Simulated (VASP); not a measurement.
Consider the following.

```xyz
6
Lattice="-1.4096 2.0549 4.5019 1.4096 -2.0549 4.5019 1.4096 2.0549 -4.5019" Properties=species:S:1:pos:R:3 pbc="T T T"
Li     0.0000     0.0000     6.2284
Li     0.0000     0.0000     2.7754
V      0.0000     0.0000     0.0000
O      0.0000     2.0549     3.1273
O      1.4096     0.0000     1.3746
F      0.0000     2.0549     0.0000
```

Level of theory: PBEsol GGA, VASP's PBE PAW potentials (set 64) (plane waves; VASP). Run with 520 eV cut-off, 15×15×15 Γ-centred mesh, tetrahedra with Blöchl corrections, potentials Li_sv V_sv O F.

The run has a spin-polarised start. Other spin orders were not tried in this run.

Q: Tabulate the total density of states (states/eV per cell) against energy (eV; zero at the valence-band maximum or, without a gap, the Fermi level).

A: 
| E (eV) | DOS (states/eV) |
|---|---|
| -9.98 | 0.00 |
| -9.74 | 0.00 |
| -9.50 | 0.00 |
| -9.26 | 0.00 |
| -9.02 | 0.63 |
| -8.90 | 1.43 |
| -8.66 | 2.26 |
| -8.42 | 2.32 |
| -8.18 | 3.47 |
| -7.94 | 3.71 |
| -7.70 | 5.73 |
| -7.46 | 2.30 |
| -7.22 | 0.78 |
| -6.98 | 1.35 |
| -6.74 | 2.08 |
| -6.62 | 2.33 |
| -6.38 | 2.68 |
| -6.14 | 2.70 |
| -5.90 | 3.36 |
| -5.66 | 3.63 |
| -5.42 | 3.69 |
| -5.18 | 4.13 |
| -4.94 | 4.22 |
| -4.70 | 3.62 |
| -4.46 | 4.06 |
| -4.34 | 4.47 |
| -4.10 | 4.58 |
| -3.86 | 4.22 |
| -3.62 | 3.19 |
| -3.38 | 1.46 |
| -3.14 | 0.21 |
| -2.90 | 0.00 |
| -2.66 | 0.00 |
| -2.42 | 0.00 |
| -2.18 | 0.00 |
| -2.06 | 0.00 |
| -1.82 | 0.00 |
| -1.58 | 0.00 |
| -1.34 | 0.02 |
| -1.10 | 0.29 |
| -0.86 | 0.91 |
| -0.62 | 1.71 |
| -0.38 | 2.63 |
| -0.14 | 2.67 |
| 0.10 | 1.11 |
| 0.22 | 1.47 |
| 0.46 | 1.27 |
| 0.70 | 2.30 |
| 0.94 | 1.38 |
| 1.18 | 1.49 |
| 1.42 | 1.65 |
| 1.66 | 2.83 |
| 1.90 | 3.81 |
| 2.14 | 3.08 |
| 2.38 | 1.36 |
| 2.50 | 1.43 |
| 2.74 | 2.46 |
| 2.98 | 2.18 |
| 3.22 | 1.23 |
| 3.46 | 1.30 |
Within 2 eV below the Fermi level the largest weight inside VASP's projection spheres is V d.

The structure comes from a computed database's Li2VO2F entry (Immm); how it stands against other phases isn't given here. It was relaxed first, which changed the volume by -7 %.
